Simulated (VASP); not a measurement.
B interstitial in a 216-atom supercell of Si (diamond). Calculation: PBE GGA, VASP's PBE PAW potentials (set 64) (plane waves; VASP). Numerical set-up: PREC = Normal, LREAL = Auto, EDIFF = 1E-5, 400 eV cut-off, 1×1×1 Γ-centred mesh, Gaussian smearing of 0.050 eV, potentials Si B.

The supercell is sampled at Γ alone, which is coarse: total energies, pressure and levels can be off, energies of defects by several tenths of an eV.

The cell is small, and no image-charge or alignment corrections are applied, so charged states are rough. Cells without a magnetic element ran without spin where the electron count is even or the host is a metal, so triplet states are missed.

```json
[
 {"charge q": "+1", "E(defect, q) − E(host) (eV)": "-8.956"},
 {"charge q": "0", "E(defect, q) − E(host) (eV)": "-3.145"},
 {"charge q": "-1", "E(defect, q) − E(host) (eV)": "2.648"}
]
```

In the host supercell the valence-band maximum lies at 5.628 eV and the gap is 0.75 eV.

**Question.** Where do the levels between neighbouring charge states lie, counted from the valence-band maximum?

**Answer.** With ε(q/q−1) = E(q−1) − E(q) − E_VBM: ε(+1/0) = 0.18 eV, inside the gap; ε(0/-1) = 0.17 eV, inside the gap. Further states are not part of this set, so this doesn't settle which are stable.

Runs of the series that failed, ran out of time, didn't relax or are held back are left out.

The neutral cell, with an odd electron count, ran spin-polarised with one unpaired electron; the two charged cells ran without spin.
